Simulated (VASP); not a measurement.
Given:

```
CELL_PARAMETERS angstrom
      9.64982     0.00000     0.00000
      0.00000     9.64982     0.00000
      0.00000     0.00000     9.71431
ATOMIC_POSITIONS crystal
  Sn 0.00000 0.00000 0.00000
  Sn 0.25000 0.25000 0.16667
  Sn 0.00000 0.00000 0.33333
  Sn 0.25000 0.25000 0.50000
  Sn 0.00000 0.00000 0.66667
  Sn 0.25000 0.25000 0.83333
  Sn 0.00000 0.50000 0.00000
  Sn 0.25000 0.75000 0.16667
  Sn 0.00000 0.50000 0.33333
  Sn 0.25000 0.75000 0.50000
  Sn 0.00000 0.50000 0.66667
  Sn 0.25000 0.75000 0.83333
  Sn 0.50000 0.00000 0.00000
  Sn 0.75000 0.25000 0.16667
  Sn 0.50000 0.00000 0.33333
  Sn 0.75000 0.25000 0.50000
  Sn 0.50000 0.00000 0.66667
  Sn 0.75000 0.25000 0.83333
  Sn 0.50400 0.49623 0.99848
  Sn 0.75000 0.75000 0.16667
  Sn 0.75000 0.75000 0.50000
  Sn 0.49557 0.50333 0.66730
  Sn 0.75000 0.75000 0.83333
  O  0.15350 0.15350 0.00000
  O  0.40350 0.09650 0.16667
  O  0.09650 0.40350 0.16667
  O  0.34650 0.34650 0.00000
  O  0.15350 0.15350 0.33333
  O  0.40350 0.09650 0.50000
  O  0.09650 0.40350 0.50000
  O  0.34991 0.34411 0.32987
  O  0.15350 0.15350 0.66667
  O  0.40350 0.09650 0.83333
  O  0.09650 0.40350 0.83333
  O  0.34650 0.34650 0.66667
  O  0.15350 0.65350 0.00000
  O  0.40094 0.60027 0.16859
  O  0.09650 0.90350 0.16667
  O  0.34650 0.84650 0.00000
  O  0.15350 0.65350 0.33333
  O  0.40824 0.59952 0.49981
  O  0.09650 0.90350 0.50000
  O  0.34650 0.84650 0.33333
  O  0.15350 0.65350 0.66667
  O  0.40350 0.59650 0.83333
  O  0.09650 0.90350 0.83333
  O  0.34650 0.84650 0.66667
  O  0.65350 0.15350 0.00000
  O  0.90350 0.09650 0.16667
  O  0.60100 0.40300 0.16554
  O  0.84650 0.34650 0.00000
  O  0.65350 0.15350 0.33333
  O  0.90350 0.09650 0.50000
  O  0.59648 0.40143 0.50228
  O  0.84650 0.34650 0.33333
  O  0.65350 0.15350 0.66667
  O  0.90350 0.09650 0.83333
  O  0.59650 0.40350 0.83333
  O  0.84650 0.34650 0.66667
  O  0.65350 0.65350 0.00000
  O  0.90350 0.59650 0.16667
  O  0.59650 0.90350 0.16667
  O  0.84650 0.84650 0.00000
  O  0.65415 0.65082 0.33169
  O  0.90350 0.59650 0.50000
  O  0.59650 0.90350 0.50000
  O  0.84650 0.84650 0.33333
  O  0.65350 0.65350 0.66667
  O  0.90350 0.59650 0.83333
  O  0.59650 0.90350 0.83333
  O  0.84650 0.84650 0.66667
  Nb 0.49959 0.50214 0.33814
```
Cell charge -1.

Calculation: PBE GGA, VASP's PBE PAW potentials (set 64) (plane waves; VASP 6.6.1). Numerical set-up: PREC = Normal, LREAL = Auto, ISYM = 0, NELECT = 394.0, EDIFF = 1E-5, 400 eV cut-off, 1×1×1 Γ-centred mesh, Gaussian smearing of 0.050 eV, potentials Sn O Nb_sv.

The cell is charged, with a uniform compensating background. The supercell is sampled at Γ alone, which is coarse: total energies, pressure and levels can be off, energies of defects by several tenths of an eV.

Question: The ions are relaxed. Give the cell that the relaxation ends in.

Answer: 
```
CELL_PARAMETERS angstrom
      9.64982     0.00000     0.00000
      0.00000     9.64982     0.00000
      0.00000     0.00000     9.71431
ATOMIC_POSITIONS crystal
  Sn 0.00015 0.99999 0.99962
  Sn 0.24964 0.24954 0.16658
  Sn 0.00018 0.00000 0.33330
  Sn 0.24963 0.24955 0.50011
  Sn 0.00008 0.00006 0.66703
  Sn 0.25057 0.25043 0.83339
  Sn 0.00016 0.49998 0.00029
  Sn 0.24899 0.75112 0.16732
  Sn 0.00016 0.50005 0.33333
  Sn 0.24901 0.75113 0.49942
  Sn 0.00018 0.49994 0.66638
  Sn 0.25002 0.75007 0.83334
  Sn 0.50011 0.99999 0.00032
  Sn 0.75128 0.24887 0.16728
  Sn 0.50009 0.00005 0.33334
  Sn 0.75127 0.24885 0.49943
  Sn 0.50017 0.99994 0.66640
  Sn 0.75014 0.24997 0.83337
  Sn 0.50004 0.50011 0.99947
  Sn 0.75060 0.75045 0.16662
  Sn 0.75062 0.75049 0.50009
  Sn 0.50009 0.50004 0.66730
  Sn 0.74970 0.74954 0.83335
  O  0.15347 0.15339 0.99977
  O  0.40362 0.09842 0.16719
  O  0.09867 0.40358 0.16722
  O  0.34877 0.34856 0.00194
  O  0.15419 0.15418 0.33337
  O  0.40364 0.09846 0.49955
  O  0.09865 0.40356 0.49943
  O  0.35223 0.35187 0.33337
  O  0.15346 0.15341 0.66694
  O  0.40321 0.09747 0.83331
  O  0.09764 0.40304 0.83336
  O  0.34852 0.34878 0.66480
  O  0.15488 0.65160 0.00122
  O  0.40545 0.59481 0.17601
  O  0.09670 0.90335 0.16684
  O  0.34847 0.84531 0.00121
  O  0.15262 0.65336 0.33339
  O  0.40545 0.59475 0.49081
  O  0.09671 0.90342 0.49984
  O  0.34657 0.84778 0.33339
  O  0.15501 0.65144 0.66547
  O  0.40300 0.59722 0.83341
  O  0.09753 0.90252 0.83327
  O  0.34852 0.84529 0.66549
  O  0.65165 0.15478 0.00123
  O  0.90355 0.09663 0.16685
  O  0.59487 0.40531 0.17578
  O  0.84545 0.34839 0.00121
  O  0.65342 0.15255 0.33335
  O  0.90349 0.09661 0.49976
  O  0.59493 0.40528 0.49104
  O  0.84771 0.34666 0.33336
  O  0.65176 0.15466 0.66549
  O  0.90265 0.09748 0.83336
  O  0.59723 0.40289 0.83342
  O  0.84546 0.34836 0.66551
  O  0.65160 0.65141 0.00193
  O  0.90179 0.59655 0.16717
  O  0.59656 0.90148 0.16725
  O  0.84677 0.84666 0.99978
  O  0.64847 0.64781 0.33338
  O  0.90182 0.59659 0.49953
  O  0.59653 0.90146 0.49943
  O  0.84596 0.84597 0.33336
  O  0.65151 0.65147 0.66482
  O  0.90278 0.59700 0.83331
  O  0.59707 0.90252 0.83338
  O  0.84673 0.84673 0.66694
  Nb 0.50023 0.49988 0.33338
```
Cell charge -1.

Question: How much energy does the relaxation gain?

Answer: The energy (σ→0) changes by -12.3 meV/atom, in 18 ionic steps.

The cell is a supercell with a defect, built from SnO2 (rutile): Nb_Sn, charge -1. The run is not spin-polarised, so no state with unpaired spins was tried.
